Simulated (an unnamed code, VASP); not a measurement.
## LiBiSe2 in VASP and in the unnamed code

File INCAR:

```
SYSTEM = LiBiSe2
PREC     = Accurate       ! precision mode
ENCUT    = 520            ! plane-wave cutoff, eV
EDIFF    = 1E-6           ! SCF threshold, eV
ISMEAR   = -1             ! smearing method
SIGMA    = 0.02           ! smearing width, eV
LREAL    = .FALSE.        ! projectors in reciprocal space
LASPH    = .TRUE.         ! aspherical terms in the spheres
NELM     = 80             ! most SCF steps
ALGO     = Fast           ! electronic algorithm
ISIF     = 2              ! what is computed and relaxed
LWAVE    = .FALSE.        ! write WAVECAR
LCHARG   = .FALSE.        ! write CHGCAR
GGA      = PE             ! functional
NBANDS   = 23             ! bands
```

Contents of KPOINTS:

```
Automatic mesh
0
G
  8 8 8
  0 0 0
```

POSCAR

```
LiBiSe2
1.0
    2.0389179730      1.1529315789      6.6134011388
   -2.0808998737      1.2256463639      6.6134011388
    0.0419819007     -2.3785779428      6.6134011388
Li Bi Se
1 1 2
Direct
    1.0000000000      0.0000000000      0.0000000000
    0.5000000000      0.5000000000      0.5000000000
    0.2610918559      0.2477121167      0.2542388813
    0.7389081441      0.7522878833      0.7457611187
```

Input for the unnamed code:

```yaml
crystal:
  lattice:
    - [2.038917973, 1.1529315789, 6.6134011388]
    - [-2.0808998737, 1.2256463639, 6.6134011388]
    - [0.0419819007, -2.3785779428, 6.6134011388]
  atoms:
    - { symbol: Li, position: [1.0, 0.0, 0.0] }
    - { symbol: Bi, position: [0.5, 0.5, 0.5] }
    - { symbol: Se, position: [0.2610918559, 0.2477121167, 0.2542388813] }
    - { symbol: Se, position: [0.7389081441, 0.7522878833, 0.7457611187] }
kpoints:
  mp_grid: { grid: [8, 8, 8] }
  band_path:
    path:
      - [0.0, 0.0, 0.0]
      - [0.5, 0.5, 0.5]
      - [0.8117740762, 0.1882259238, 0.5]
      - [0.5, -0.1882259238, 0.1882259238]
      - [0.5, 0.0, 0.0]
      - [0.3441129619, -0.3441129619, 0.0]
      - [0.6558870381, 0.0, 0.3441129619]
      - [0.5, 0.0, 0.5]
      - [0.5311774076, 0.4688225924, 0.5]
    npoints: 1
hamiltonian:
  xc: pbe
scf:
  occupations: { method: fermi_dirac, width: 0.02 }
  n_extra_bands: 5
output:
  forces: true
  stress: true
  eigenvalues: true
```

Change from the starting cell: shear_xy strain -3.5%.

Alike in both runs: task single point; functional PBE; k mesh 8 × 8 × 8; occupations fermi-dirac, width 0.02 eV; no spin polarisation.

|  | VASP | unnamed code |
| --- | --- | --- |
| version | VASP 6.6.1 | unnamed code |
| potentials or method | VASP PAW PBE potentials, release 64 (Li_sv, Bi_d, Se) | plane waves, PAW |
| plane-wave cutoff (eV) | 520 | 420 |
| valence electrons in the cell | 30 | 50 |

```tsv
	VASP	unnamed code	unnamed code less VASP
gap on the k mesh at the Fermi level (eV)	1.04	1.03	-0.004
rms of the force components (eV/Å)	0.060	0.058	-0.0022
```

Atom by atom the forces differ by 0.002 eV/Å (rms over components). With one functional, cell and mesh, what is left measures potentials, basis and numerics. The two sets of potentials don't hold the same shells in valence.

Caveats: spin-orbit coupling is left out, which as a rule narrows the gap of such compounds by several tenths of an eV. A k mesh can miss the band edges.
